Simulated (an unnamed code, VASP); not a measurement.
# Two plane-wave programs on SiF (chair sheet)

Contents of POSCAR:

```
SiF
1.0
    4.0448816360      0.0000000000      0.0000000000
   -2.0224408180      3.5029702520      0.0000000000
    0.0000000000      0.0000000000     19.9268000000
Si F
2 2
Direct
    0.3333333333      0.6666666667      0.4822143802
    0.6666666667      0.3333333333      0.5177856198
    0.3333333333      0.6666666667      0.4014686940
    0.6666666667      0.3333333333      0.5985313060
```

Contents of INCAR.step1:

```
SYSTEM = SiF
PREC = Accurate
ENCUT = 520
ISMEAR = -1
SIGMA = 0.02
LREAL = .False.
LASPH = .True.
NELM = 100
LDIPOL = .True.
IDIPOL = 3
DIPOL = 0.5 0.5 0.500
NBANDS = 19
GGA = PE
ALGO = Normal
EDIFF = 1E-4
LWAVE = .True.
LCHARG = .False.
```

File INCAR.step2:

```
SYSTEM = SiF
PREC = Accurate
ENCUT = 520
EDIFF = 1E-6
ISMEAR = -1
SIGMA = 0.02
LREAL = .False.
LASPH = .True.
NELM = 100
ALGO = Normal
ISIF = 2
LWAVE = .False.
LCHARG = .True.
LDIPOL = .True.
IDIPOL = 3
DIPOL = 0.5 0.5 0.500
METAGGA = R2SCAN
LMIXTAU = .True.
LELF = .True.
LVHAR = .True.
LVACPOTAV = .True.
NBANDS = 19
ISTART = 1
```

File KPOINTS:

```
regular mesh
0
Gamma
  12 12 1
  0 0 0
```

Input for the unnamed code:

```yaml
crystal:
  lattice:
    - [4.044881636, 0.0, 0.0]
    - [-2.022440818, 3.502970252, 0.0]
    - [0.0, 0.0, 19.9268]
  atoms:
    - { symbol: Si, position: [0.3333333333, 0.6666666667, 0.4822143802] }
    - { symbol: Si, position: [0.6666666667, 0.3333333333, 0.5177856198] }
    - { symbol: F, position: [0.3333333333, 0.6666666667, 0.401468694] }
    - { symbol: F, position: [0.6666666667, 0.3333333333, 0.598531306] }
kpoints:
  mp_grid: { grid: [12, 12, 1] }
  band_path:
    path:
      - [0.0, 0.0, 0.0]
      - [0.5, 0.0, 0.0]
      - [0.3333333333, 0.3333333333, 0.0]
      - [0.0, 0.0, 0.0]
      - [0.0, 0.0, 0.5]
      - [0.5, 0.0, 0.5]
      - [0.3333333333, 0.3333333333, 0.5]
      - [0.0, 0.0, 0.5]
      - [0.5, 0.0, 0.5]
    npoints: 8
scf:
  occupations: { method: fermi_dirac, width: 0.02 }
hamiltonian:
  xc: r2scan
  pseudopotentials: { kind: paw }
output:
  forces: true
  stress: true
  eigenvalues: true
efield:
  axis: 3
  amplitude: 0
  dipole_correction: true
```

Change from the starting cell: plane stretched by 1.03, PAW files.

Alike in both runs: task single point; functional r2SCAN; k mesh 12 × 12 × 1; occupations fermi-dirac, width 0.02 eV; no spin polarisation.

|  | VASP | unnamed code |
| --- | --- | --- |
| version | VASP 6.6.1 | unnamed code |
| potentials or method | VASP PAW PBE potentials, release 64 (Si, F) | PAW with the unnamed code's default frozen-core files, scalar-relativistic |
| plane-wave cutoff (eV) | 520 | 500 |
| valence electrons in the cell | 22 | 22 |

```csv
,VASP,unnamed code,unnamed code less VASP
gap on the k mesh at the Fermi level (eV),0.94,0.93,-0.007
rms of the force components (eV/Å),0.233,0.121,-0.1112
```

Atom by atom the forces differ by 0.137 eV/Å (rms over components). The functional is the same, so the differences come from potentials, cutoffs and numerics.

Caveats: the PAW data sets were made with another functional, which shifts forces and pressure a little (VASP).

Cost of the runs:

|  | unnamed code | VASP |
| --- | --- | --- |
| wall time | 22 s | not given |
| run on | 2 threads | 1 core |
| processor | Arm Neoverse V1 | Intel Xeon Platinum 8259CL (Skylake/Cascade Lake) |
| launch command | `dft run input.yaml --threads 2 --pin off --max-ram 5120MiB --backend cpu --events-out ev --progress --plain --runs-dir out` | `mpirun -np 1 vasp_std > vasp.out` |

Each run was timed once on a shared host, so it is rough. A time includes anything else that the run computed. The unnamed code was a development build. These times show the scale of the cost.
